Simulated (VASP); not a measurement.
Here is the system:

```
Ho
1.0
    1.75617    -3.17305     0.00000
    1.75617     3.17305     0.00000
    0.00000     0.00000     5.75338
Ho
2
Direct
  0.33333   0.66667   0.25000
  0.69194   0.35860   0.75000
```

Level of theory: PBE GGA, VASP's PBE PAW potentials (set 64) (plane waves; VASP 6.6.1). Settings: 400 eV cut-off, 11×11×6 Γ-centred mesh, first-order Methfessel-Paxton smearing of 0.10 eV, potentials Ho_3.

The 4f electrons are frozen in the core of the lanthanide potential, so 4f levels, which can set the real gap, and their magnetism are missing.

**Question.** Which forces act on the atoms, in eV/Å?

**Answer.** 
```csv
atom,Fx,Fy,Fz
Ho1,0.107,-0.042,0.000
Ho2,-0.107,0.042,0.000
```

**Question.** Give the stress tensor in GPa (positive for a compressed cell).

**Answer.** 
```
 0.99  -0.24   0.00
-0.24  -1.57   0.00
 0.00   0.00  -2.22
```
The pressure is its mean diagonal, -0.93 GPa.

The compound is Ho in the hcp structure. The cell was not relaxed at this level, atoms are displaced from their ideal sites.
